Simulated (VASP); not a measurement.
Method: r2SCAN meta-GGA, VASP's PBE PAW potentials (set 64) (plane waves; VASP).

VASP input:

KPOINTS:
```
Automatic
0
Gamma
 8 8 8
0 0 0
```

**INCAR**
```
SYSTEM = As
PREC = Accurate
ENCUT = 480
EDIFF = 1E-7
NELM = 100
ALGO = Normal
LREAL = .FALSE.
LASPH = .TRUE.
ISMEAR = 0
SIGMA = 0.05
METAGGA = R2SCAN
LMIXTAU = .TRUE.
LMAXMIX = 4
LWAVE = .FALSE.
LCHARG = .FALSE.
ISIF = 2
```

File POSCAR:
```
As
1
    5.1624092686    -1.7940592306     0.5093605565
    5.1624092686     1.7940592306     0.5093605565
    4.2459693543     0.0000000000     3.4785495487
As
2
Direct
  0.2115766049   0.2115766049   0.2115766048
  0.7884233951   0.7884233951   0.7884233952
```

POTCAR, in this order: As (PBE.64 set). Program: vasp_std.

Output

File OUTCAR:
```
 ion  position               nearest neighbor table
   1  0.212  0.212  0.212-   2 2.48   2 2.48   2 2.48
   2  0.788  0.788  0.788-   1 2.48   1 2.48   1 2.48
  LATTYP: Found a trigonal (rhomboedric) cell.
 ALAT       =     5.4889494583
 COS(alpha) =     0.7863390747
 Subroutine PRICEL returns:
 Original cell was already a primitive cell.
 Subroutine GETGRP returns: Found 12 space group operations
The static configuration has the point symmetry D_3d.
The dynamic configuration has the point symmetry D_3d.
 Subroutine INISYM returns: Found 12 space group operations
 Subroutine IBZKPT returns following result:
 Found     65 irreducible k-points:

 Following reciprocal coordinates:
            Coordinates               Weight
  0.000000  0.000000  0.000000      1.000000
  0.125000  0.000000  0.000000      6.000000
  0.250000  0.000000  0.000000      6.000000
  0.375000  0.000000  0.000000      6.000000
  0.500000  0.000000  0.000000      3.000000
  0.125000  0.125000  0.000000      6.000000
  0.250000  0.125000  0.000000     12.000000
  0.375000  0.125000  0.000000     12.000000
...
```

### OSZICAR
```
       N       E                     dE             d eps       ncg     rms          rms(c)
DAV:   1     0.143442660068E+02    0.14344E+02   -0.40949E+03  1170   0.867E+02
DAV:   2    -0.293235202291E+02   -0.43668E+02   -0.42476E+02  1825   0.121E+02
DAV:   3    -0.310086168792E+02   -0.16851E+01   -0.16836E+01  1476   0.302E+01
DAV:   4    -0.310183347776E+02   -0.97179E-02   -0.97151E-02  1444   0.253E+00
DAV:   5    -0.310183752563E+02   -0.40479E-04   -0.40478E-04  1380   0.151E-01    0.360E+00
DAV:   6    -0.294737682716E+02    0.15446E+01   -0.24469E-01  1197   0.450E+00    0.237E+00
DAV:   7    -0.289376238180E+02    0.53614E+00   -0.37280E-01  1187   0.485E+00    0.434E-01
DAV:   8    -0.293015680234E+02   -0.36394E+00   -0.10731E-01  1174   0.289E+00    0.221E-01
DAV:   9    -0.292836745397E+02    0.17893E-01   -0.15581E-01  1200   0.308E+00    0.106E-01
DAV:  10    -0.293816130099E+02   -0.97938E-01   -0.40522E-02  1173   0.192E+00    0.116E-01
DAV:  11    -0.293938184163E+02   -0.12205E-01   -0.10379E-03  1234   0.332E-01    0.816E-02
DAV:  12    -0.294149144446E+02   -0.21096E-01   -0.95076E-03  1177   0.946E-01    0.264E-02
DAV:  13    -0.294153606777E+02   -0.44623E-03   -0.42907E-04  1244   0.243E-01    0.159E-02
DAV:  14    -0.294153762176E+02   -0.15540E-04   -0.45701E-06  1477   0.202E-02    0.161E-02
DAV:  15    -0.294154058357E+02   -0.29618E-04   -0.51901E-06  1259   0.236E-02    0.167E-02
DAV:  16    -0.294154267641E+02   -0.20928E-04   -0.18018E-05  1172   0.551E-02    0.138E-02
DAV:  17    -0.294154325475E+02   -0.57834E-05   -0.25127E-05  1223   0.503E-02    0.266E-02
DAV:  18    -0.294154319354E+02    0.61212E-06   -0.33617E-06  1181   0.220E-02    0.218E-02
DAV:  19    -0.294154331737E+02   -0.12383E-05   -0.42515E-07  1273   0.671E-03    0.134E-02
DAV:  20    -0.294154331566E+02    0.17024E-07   -0.35447E-08   610   0.214E-03
   1 F= -.29415433E+02 E0= -.29415433E+02  d E =-.255701E-16
```

### OUTCAR
```
------------------------ aborting loop because EDIFF is reached ----------------------------------------
  FORCE on cell =-STRESS in cart. coord.  units (eV):
  Direction    XX          YY          ZZ          XY          YZ          ZX
  --------------------------------------------------------------------------------------
  Total        0.0005846      0.0236031      0.0214102     -0.0000000      0.0000000     -0.0071047
  in kB        0.0165262      0.6672581      0.6052662     -0.0000000      0.0000000     -0.2008483
  external PRESSURE =       0.4296835 kB  Pullay stress =       0.0000000 kB
  volume of cell :       56.67
      direct lattice vectors                 reciprocal lattice vectors
     5.162409269 -1.794059231  0.509360557     0.110115758 -0.278697599 -0.134408933
     5.162409269  1.794059231  0.509360557     0.110115758  0.278697599 -0.134408933
     4.245969354  0.000000000  3.478549549    -0.032248282  0.000000000  0.326838874
 POSITION                                       TOTAL-FORCE (eV/Angst)
 -----------------------------------------------------------------------------------
      3.08284      0.00000      0.95152        -0.003390      0.000000     -0.001046
     11.48795      0.00000      3.54575         0.003390      0.000000      0.001046
 -----------------------------------------------------------------------------------
    total drift:                               -0.000000     -0.000000     -0.000000
  FREE ENERGIE OF THE ION-ELECTRON SYSTEM (eV)
  ---------------------------------------------------
  free  energy   TOTEN  =       -29.4154331566 eV

  energy  without entropy=      -29.4154331566  energy(sigma->0) =      -29.41543316
```
(Selected blocks of OUTCAR.)

File OUTCAR:
```
 val. band max:        2.6482557314   @ k =   0.5000   0.5000   0.5000

 cond. band min:       3.2458833878   @ k =   0.3750   0.0000   0.0000


 Fermi energy:         2.9147078301

 k-point     1 :       0.0000    0.0000    0.0000
  band No.  band energies     occupation
      1     -12.4419      2.00000
      2      -5.1745      2.00000
      3       0.3165      2.00000
      4       1.6948      2.00000
      5       1.6948      2.00000
      6       4.5865      0.00000
      7       5.6104      0.00000
      8       5.6104      0.00000
      9      11.1694      0.00000

 k-point     2 :       0.1250    0.0000    0.0000
  band No.  band energies     occupation
      1     -12.2192      2.00000
      2      -5.2050      2.00000
      3       0.2013      2.00000
      4       0.5146      2.00000
      5       1.2675      2.00000
      6       4.7733      0.00000
      7       6.0123      0.00000
      8       6.1644      0.00000
      9      10.1760      0.00000

 k-point     3 :       0.2500    0.0000    0.0000
  band No.  band energies     occupation
      1     -11.5669      2.00000
      2      -5.6021      2.00000
      3      -1.4067      2.00000
      4       0.5144      2.00000
      5       0.9359      2.00000
      6       3.6600      0.00000
      7       6.4294      0.00000
      8       6.4526      0.00000
      9       9.7069      0.00000

 k-point     4 :       0.3750    0.0000    0.0000
  band No.  band energies     occupation
      1     -10.5676      2.00000
      2      -6.7976      2.00000
      3      -1.7539      2.00000
      4      -0.0476      2.00000
      5       0.9846      2.00000
      6       3.2459      0.00000
      7       5.2129      0.00000
      8       6.4699      0.00000
      9       9.0313      0.00000

 k-point     5 :       0.5000    0.0000    0.0000
  band No.  band energies     occupation
      1      -9.7918      2.00000
      2      -7.7589      2.00000
      3      -1.5742      2.00000
...
```

The cell started as As in the a7 structure (grey arsenic). A relaxation beforehand pulled its layers far apart and changed the volume by +32 %, so this is a hypothetical stack of nearly separate layers, not the real crystal. The gap of 0.6 eV on this mesh belongs to the spread layers: grey arsenic itself is a semimetal, with its layers much closer together.
